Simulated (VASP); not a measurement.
Input:

```xyz
2
Lattice="0.0000 2.9036 2.9036 2.9036 0.0000 2.9036 2.9036 2.9036 0.0000" Properties=species:S:1:pos:R:3 pbc="T T T"
Pr     0.0000     0.0000     0.0000
S      2.9036     2.9036     2.9036
```

These are PBE GGA, VASP's PBE PAW potentials (set 64) (plane waves; VASP) values and carry that method's errors. Numerical set-up: 400 eV cut-off, 6×6×6 Monkhorst-Pack mesh, first-order Methfessel-Paxton smearing of 0.10 eV, potentials Pr_3 S.

The 4f electrons are frozen in the core of the lanthanide potential, so 4f levels, which can set the real gap, and their magnetism are missing.

**Question.** What does the run give for the energy per atom (σ→0)?

**Answer.** 
| Quantity | Value |
|---|---|
| energy per atom (σ→0) | -6.453 eV/atom |

Total energies compare only between runs with the same potentials, cut-off and functional.

The structure comes from a computed database's PrS entry (Fm-3m); how it stands against other phases isn't given here. The cell was not relaxed at this level. The run is one of a series of settings (KPOINTS 6×6×6 Monkhorst-Pack mesh against the base run), some of them coarse on purpose. The electron count is odd and the run is not spin-polarised, which forces a metal.
